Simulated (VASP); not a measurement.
Calculation: PBE GGA, VASP's PBE PAW potentials (set 64) (plane waves; VASP).

VASP input:

File POSCAR:
```
Ga35N36
9.7366360
  0.4999999890  -0.8660253723   0.0000000000
  0.4999999890   0.8660253723   0.0000000000
  0.0000000000   0.0000000000   1.0841818448
Ga N
35 36
Direct
  0.2220980110   0.1112188971   0.2502275159
  0.1106334693   0.2219571866   0.9995931469
  0.2220483458   0.1109763927   0.7505136393
  0.1129849333   0.2225495681   0.5022460127
  0.2222176531   0.4444234736   0.2478071306
  0.1106905403   0.5553209720   0.9996030688
  0.2272873590   0.4466600288   0.7486721003
  0.1128318922   0.5568591120   0.5022989809
  0.2221267647   0.7775154230   0.2502085956
  0.1110742072   0.8888393226   0.0005535442
  0.2220136602   0.7771725756   0.7504077441
  0.1109752708   0.8887966903   0.5006065937
  0.5546132936   0.1106806242   0.2509855098
  0.4445437141   0.2219437096   0.9996007792
  0.5553348122   0.1106609272   0.7501817777
  0.4423427227   0.2226279969   0.5024780442
  0.5552296552   0.4443391964   0.2479353389
  0.4442044461   0.5553523339   0.9952181676
  0.5525007510   0.4466061659   0.7488224388
  0.5554485961   0.7777177276   0.2478118877
  0.4445130348   0.8890770090   0.9995464841
  0.5525659259   0.7719758962   0.7487642226
  0.4422914589   0.8861006479   0.5022982407
  0.8889779574   0.1107301439   0.2507853111
  0.7777429756   0.2221643504   0.0007205864
  0.8885747797   0.1108231533   0.7502184574
  0.7774044222   0.2220098268   0.4997843651
  0.8888825831   0.4450633903   0.2508423183
  0.7777312244   0.5552566030   0.9996164591
  0.8885026183   0.4438892910   0.7502691394
  0.7766519235   0.5571054366   0.5025318615
  0.8883362152   0.7775678225   0.2503185223
  0.7777900267   0.8891154202   0.9995421872
  0.8883912942   0.7773304065   0.7504809135
  0.7768004766   0.8863420525   0.5023816741
  0.2217062834   0.1105097955   0.4387459095
  0.1103547340   0.2206451841   0.1873536996
  0.2218822552   0.1105326411   0.9383870986
  0.1105311433   0.2214137619   0.6895116848
  0.1979996514   0.4322866941   0.4306951040
  0.1103101253   0.5563583381   0.1873475219
  0.2192853726   0.4428967739   0.9398106509
  0.1104631348   0.5551876406   0.6895550430
  0.2216212857   0.7776550223   0.4387392588
  0.1108222380   0.8887374737   0.1890467073
  0.2218342834   0.7778881030   0.9383503430
  0.1108537025   0.8885117793   0.6887095978
  0.5544739303   0.1105100690   0.4394787756
  0.4432328872   0.2206193385   0.1873456256
  0.5559512152   0.1112038103   0.9383690734
  0.4440181378   0.2213849944   0.6896599817
  0.5669230924   0.4324170804   0.4308780561
  0.4442657442   0.5555204094   0.1863076227
  0.5567002186   0.4429257181   0.9399100818
  0.4441722080   0.5551150260   0.7017648617
  0.5671913576   0.8013917739   0.4306693509
  0.4432844204   0.8893539622   0.1873421677
  0.5567545466   0.7802891181   0.9398799572
  0.4439915758   0.8886702589   0.6895307157
  0.8888037910   0.1105686994   0.4393540104
  0.7775047679   0.2221731270   0.1894787065
  0.8885542832   0.1112584027   0.9383962354
  0.7774758099   0.2218317761   0.6881946857
  0.8886821644   0.4449222930   0.4394055027
  0.7789221766   0.5564460941   0.1873561125
  0.8884882820   0.4438350444   0.9384461713
  0.7778292522   0.5552844085   0.6897269768
  0.8890386606   0.7778429558   0.4388643413
  0.7791108571   0.8894112352   0.1873242901
  0.8892814879   0.7779475101   0.9383803976
  0.7778739090   0.8888119125   0.6895959207
```

KPOINTS:
```
Regular mesh
0
G
  1 1 1
0 0 0
```

INCAR:
```
SYSTEM = Ga35N36
PREC = Normal
ENCUT = 400
EDIFF = 1E-6
NELM = 100
ALGO = Fast
LREAL = Auto
LASPH = .TRUE.
ISMEAR = 0
SIGMA = 0.05
GGA = PE
LMAXMIX = 4
LWAVE = .TRUE.
LCHARG = .FALSE.
NELMIN = 4
ISYM = 0
NELECT = 287.0
ISPIN = 2
NUPDOWN = 3
MAGMOM = 71*0.0423
LORBIT = 11
LHYPERFINE = .TRUE.
```

POTCAR, in this order: Ga N (PBE.64 set). Program: vasp_gam. Read from the step before: WAVECAR.

Output of the run:

File OSZICAR:
```
       N       E                     dE             d eps       ncg     rms          rms(c)
DAV:   1    -0.416593858940E+03   -0.41659E+03   -0.52091E-06   768   0.643E-03    0.525E-03
RMM:   2    -0.416593858376E+03    0.56459E-06   -0.29961E-06   528   0.307E-03    0.406E-03
RMM:   3    -0.416593858467E+03   -0.91517E-07   -0.48526E-07   411   0.144E-03    0.225E-03
RMM:   4    -0.416593858407E+03    0.60380E-07   -0.30547E-07   335   0.930E-04
   1 F= -.41659386E+03 E0= -.41659352E+03  d E =-.676719E-03  mag=     3.0000
```

File OUTCAR:
```
------------------------ aborting loop because EDIFF is reached ----------------------------------------
  FORCE on cell =-STRESS in cart. coord.  units (eV):
  Direction    XX          YY          ZZ          XY          YZ          ZX
  --------------------------------------------------------------------------------------
  Total       13.8346085     14.1563415     10.3128061     -0.0477748     -0.0016470     -0.0171402
  in kB       25.5751339     26.1699007     19.0646086     -0.0883181     -0.0030447     -0.0316859
  external PRESSURE =      23.6032144 kB  Pullay stress =       0.0000000 kB
  volume of cell :      866.68
      direct lattice vectors                 reciprocal lattice vectors
     4.868317893 -8.432173817  0.000000000     0.102704879 -0.059296690  0.000000000
     4.868317893  8.432173817  0.000000000     0.102704879  0.059296690  0.000000000
     0.000000000  0.000000000 10.556283981     0.000000000  0.000000000  0.094730305
 POSITION                                       TOTAL-FORCE (eV/Angst)
 -----------------------------------------------------------------------------------
      1.62269     -0.93495      2.64147        -0.000532     -0.001452      0.002250
      1.61916      0.93870     10.55199         0.010361      0.000094      0.004199
      1.62127     -0.93658      7.92264        -0.003565      0.003226     -0.004553
      1.63349      0.92387      5.30185         0.001453      0.000356      0.000176
      3.24542      1.87368      2.61592         0.009283      0.024309      0.006791
      3.24236      3.74920     10.55209        -0.014915     -0.002455      0.000377
      3.28099      1.84979      7.90320        -0.006437      0.003300      0.004171
      3.26027      3.74411      5.30241         0.001972     -0.001614      0.000211
      4.86658      4.68313      2.64127        -0.000383     -0.000779      0.003361
      4.86790      6.55825      0.00584         0.004862      0.015990      0.004978
      4.86436      4.68120      7.92152        -0.000018      0.000258     -0.001891
      4.86721      6.55873      5.28455        -0.003537     -0.007391     -0.000787
      3.23886     -3.74332      2.64947        -0.003389     -0.001188     -0.003770
      3.24467     -1.87700     10.55207        -0.002639     -0.002494      0.000495
      3.24228     -3.74957      7.91913         0.001606     -0.002537     -0.000855
      3.23729     -1.85267      5.30430         0.002190      0.003914     -0.002066
      4.86622     -0.93505      2.61728         0.005316     -0.000992      0.001050
      4.86616      0.93722     10.50581        -0.007300      0.001255     -0.006420
      4.86397     -0.89292      7.90478         0.002395     -0.001651      0.002260
      6.49028      1.87421      2.61597        -0.000044     -0.003746      0.000232
      6.49234      3.74864     10.55150         0.002057      0.000581      0.006579
      6.44829      1.85010      7.90417        -0.000608      0.002222      0.000477
      6.46704      3.74228      5.30240        -0.001990     -0.004441     -0.000231
      4.86690     -6.56232      2.64736        -0.001130      0.008934      0.011070
      4.86787     -4.68474      0.00761        -0.015612      0.005939     -0.011922
      4.86539     -6.55814      7.91952         0.000182      0.002990     -0.002139
      4.86547     -4.68318      5.27587         0.004826      0.004074     -0.005359
      6.49407     -3.74236      2.64796        -0.001451     -0.000226      0.001342
      6.48941     -1.87594     10.55224         0.000717     -0.008205     -0.025890
      6.48651     -3.74906      7.92005         0.001890      0.002449     -0.003771
      6.49315     -1.85125      5.30487         0.001356     -0.001962      0.000036
      8.11015     -0.93402      2.64243         0.003684     -0.005111      0.001939
      8.11503      0.93872     10.55145         0.000313     -0.003175      0.015375
      8.10926     -0.93648      7.92229        -0.000324      0.000818     -0.000178
      8.09671      0.92367      5.30328        -0.000021     -0.002900     -0.000551
      1.61733     -0.93763      4.63153         0.001598      0.002298      0.000669
      1.61141      0.92999      1.97776         0.000396     -0.002294      0.000245
      1.61830     -0.93892      9.90588        -0.004389     -0.000624      0.004936
      1.61601      0.93498      7.27868         0.000466     -0.000384     -0.000801
      3.06843      1.97555      4.54654         0.005303     -0.004446     -0.003521
      3.24555      3.76116      1.97769         0.001008     -0.002170      0.003869
      3.22371      1.88553      9.92091         0.002515      0.000910      0.003411
      3.24060      3.74999      7.27914         0.002166      0.000330     -0.000826
      4.86479      4.68857      4.63146        -0.000270     -0.000106      0.000850
      4.86617      6.55952      1.99563         0.001232     -0.002654     -0.002699
      4.86697      4.68874      9.90549         0.003002      0.000032     -0.000395
      4.86523      6.55735      7.27021         0.002464      0.002049      0.003023
      3.23735     -3.74358      4.63926        -0.001227      0.000026      0.001143
      3.23184     -1.87712      1.97767         0.000600     -0.001964      0.006856
      3.24792     -3.75019      9.90569         0.004022     -0.002080     -0.001142
      3.23939     -1.87728      7.28025        -0.000667      0.003000     -0.001211
      4.86511     -1.13418      4.54847         0.002519     -0.001294     -0.002991
      4.86728      0.93812      1.96672         0.001893     -0.005277     -0.000476
      4.86650     -0.95937      9.92196         0.001415     -0.002935      0.001283
      4.86485      0.93549      7.40803         0.000201      0.001970      0.004244
      6.66270      1.97482      4.54627        -0.006587     -0.005675      0.001240
      6.48771      3.76134      1.97764        -0.000318     -0.003463     -0.000704
      6.50915      1.88488      9.92164         0.001500      0.000451     -0.002956
      6.48782      3.74961      7.27888        -0.000126      0.000952      0.002769
      4.86526     -6.56221      4.63795         0.001148     -0.001353     -0.005045
      4.86675     -4.68265      2.00019        -0.002704     -0.001475      0.000075
      4.86741     -6.55429      9.90598        -0.006086      0.004579     -0.002433
      4.86495     -4.68529      7.26478        -0.000757      0.002407     -0.005521
      6.49241     -3.74186      4.63849        -0.003782     -0.001718     -0.003278
      6.50100     -1.87596      1.97778         0.002777     -0.003614      0.005652
      6.48617     -3.74939      9.90650         0.000476      0.000696     -0.001923
      6.49002     -1.87654      7.28095         0.000956      0.000931     -0.002060
      8.11491     -0.93762      4.63278        -0.000945     -0.001331     -0.002299
      8.12290      0.93007      1.97745         0.000295     -0.000587     -0.004196
      8.11660     -0.93879      9.90581         0.000007     -0.005051      0.004302
      8.11396      0.93545      7.27957        -0.000666      0.001473      0.002924
 -----------------------------------------------------------------------------------
    total drift:                               -0.032618      0.002257     -0.229549
  FREE ENERGIE OF THE ION-ELECTRON SYSTEM (eV)
  ---------------------------------------------------
  free  energy   TOTEN  =      -416.5938584067 eV

  energy  without entropy=     -416.5931816877  energy(sigma->0) =     -416.59352005

 total charge

# of ion       s       p       d       tot
------------------------------------------
    1        1.000   1.357   0.361   2.718
    2        1.001   1.371   0.367   2.739
    3        1.001   1.363   0.364   2.727
    4        1.006   1.381   0.367   2.755
    5        1.000   1.370   0.364   2.734
    6        1.001   1.370   0.367   2.738
    7        1.001   1.374   0.375   2.750
    8        1.006   1.381   0.367   2.755
    9        1.000   1.357   0.361   2.717
   10        1.000   1.356   0.361   2.717
   11        1.001   1.362   0.363   2.727
   12        1.002   1.360   0.363   2.724
   13        0.999   1.347   0.357   2.702
...
```
(Selected blocks of OUTCAR.)

At this cut-off the stress carries a Pulay error, which pulls relaxed volumes low. The cell is charged, with a uniform compensating background.  The supercell is sampled at Γ alone, which is coarse: total energies, pressure and levels can be off, energies of defects by several tenths of an eV.

The cell is a supercell with a defect, built from GaN (wurtzite): vac_Ga, charge -2. NUPDOWN holds the total moment at 3 μB. This is an excited high-spin state, not the ground state: the highest filled spin-up level (4.11 eV) lies above the lowest empty spin-down level (3.30 eV). With a single hole left on the vacancy, the ground state is expected at 1 μB.
